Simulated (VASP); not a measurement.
Level of theory: LDA (Ceperley-Alder, Perdew-Zunger), VASP's LDA PAW potentials (set 64) (plane waves; VASP).

The input files of a VASP run:

### POSCAR
```
GeIr
1.0
  5.6935060000   0.0000000000   0.0000000000
  0.0000000000   3.6637470000   0.0000000000
  0.0000000000   0.0000000000   6.4136390000
Ge Ir
4 4
Cart
  4.5909585631   2.7478102500   3.7122142532
  1.1025474369   0.9159367500   2.7014247468
  3.9493004369   0.9159367500   0.5053947532
  1.7442055631   2.7478102500   5.9082442468
  5.6808094816   2.7478102500   1.3434008249
  0.0126965184   0.9159367500   5.0702381751
  2.8594495184   0.9159367500   4.5502203249
  2.8340564816   2.7478102500   1.8634186751
```

INCAR:
```
PREC=Accurate
LMAXMIX=6   ! l cut-off of mixed one-centre charges
ISMEAR=-1
LCHARG=.False.
ALGO=Normal   ! blocked Davidson
ISIF=2   ! forces and stress, cell fixed
SIGMA=0.1   ! width (eV)
NELM=100
LREAL=.False.   ! projection in real space or not
ENCUT=300
EDIFF=1E-6   ! SCF stop (eV)
SYSTEM=GeIr
LWAVE=.False.
LASPH=.True.   ! aspherical one-centre terms
```

KPOINTS:
```
Automatic mesh
0
Gamma
2 2 2
0 0 0
```

POTCAR, in this order: Ge_d Ir (LDA.64 set). Program: vasp_std.

What VASP printed:

OSZICAR:
```
       N       E                     dE             d eps       ncg     rms          rms(c)
DAV:   1     0.957478779508E+03    0.95748E+03   -0.28956E+04  1078   0.300E+03
DAV:   2     0.111279748790E+03   -0.84620E+03   -0.82230E+03   880   0.831E+02
DAV:   3    -0.537903031139E+02   -0.16507E+03   -0.15873E+03   938   0.224E+02
DAV:   4    -0.657433783987E+02   -0.11953E+02   -0.11589E+02  1072   0.649E+01
DAV:   5    -0.660269106370E+02   -0.28353E+00   -0.28285E+00  1026   0.104E+01    0.214E+01
DAV:   6    -0.643885797800E+02    0.16383E+01   -0.87193E+00  1226   0.151E+01    0.666E+00
DAV:   7    -0.640485417064E+02    0.34004E+00   -0.13989E+00  1185   0.889E+00    0.516E+00
DAV:   8    -0.639375827539E+02    0.11096E+00   -0.27547E-01  1113   0.275E+00    0.594E-01
DAV:   9    -0.639349649904E+02    0.26178E-02   -0.26811E-02  1185   0.148E+00    0.219E-01
DAV:  10    -0.639346273709E+02    0.33762E-03   -0.30716E-03  1114   0.367E-01    0.882E-02
DAV:  11    -0.639345781222E+02    0.49249E-04   -0.38173E-04  1121   0.115E-01    0.241E-02
DAV:  12    -0.639345755532E+02    0.25691E-05   -0.35969E-05  1153   0.488E-02    0.767E-03
DAV:  13    -0.639345751906E+02    0.36257E-06   -0.21711E-06   665   0.156E-02
   1 F= -.63934575E+02 E0= -.63823933E+02  d E =-.221285E+00
```

File OUTCAR:
```
------------------------ aborting loop because EDIFF is reached ----------------------------------------
  FORCE on cell =-STRESS in cart. coord.  units (eV):
  Direction    XX          YY          ZZ          XY          YZ          ZX
  --------------------------------------------------------------------------------------
  Total      -18.9062662     -6.1636948    -19.1470371     -0.0000000      0.0000000      0.0000000
  in kB     -226.4157217    -73.8145431   -229.2991212     -0.0000000      0.0000000      0.0000000
  external PRESSURE =    -176.5097953 kB  Pullay stress =       0.0000000 kB
  volume of cell :      133.79
      direct lattice vectors                 reciprocal lattice vectors
     5.693506000  0.000000000  0.000000000     0.175638701  0.000000000  0.000000000
     0.000000000  3.663747000  0.000000000     0.000000000  0.272944611  0.000000000
     0.000000000  0.000000000  6.413639000     0.000000000  0.000000000  0.155917725
 POSITION                                       TOTAL-FORCE (eV/Angst)
 -----------------------------------------------------------------------------------
      4.59096      2.74781      3.71221        -0.161937     -0.000000      0.209837
      1.10255      0.91594      2.70142         0.161937      0.000000     -0.209837
      3.94930      0.91594      0.50539         0.161937     -0.000000      0.209837
      1.74421      2.74781      5.90824        -0.161937     -0.000000     -0.209837
      5.68081      2.74781      1.34340         0.162412     -0.000000     -0.033709
      0.01270      0.91594      5.07024        -0.162412      0.000000      0.033709
      2.85945      0.91594      4.55022        -0.162412     -0.000000     -0.033709
      2.83406      2.74781      1.86342         0.162412     -0.000000      0.033709
 -----------------------------------------------------------------------------------
    total drift:                               -0.000000      0.000000      0.000000
  FREE ENERGIE OF THE ION-ELECTRON SYSTEM (eV)
  ---------------------------------------------------
  free  energy   TOTEN  =       -63.9345751906 eV

  energy  without entropy=      -63.7132904271  energy(sigma->0) =      -63.82393281
```
(Selected blocks of OUTCAR.)

At this cut-off the stress carries a Pulay error, which pulls relaxed volumes low.

The structure comes from a computed database's GeIr entry; how it stands against other phases isn't given here. The cell was not relaxed at this level. The k-mesh is coarse (spacing up to 0.86 per Å, 2π included), so the numbers may not be converged in it. The run is one of a series of settings (KPOINTS 2×2×2 Γ-centred mesh against the base run), some of them coarse on purpose.
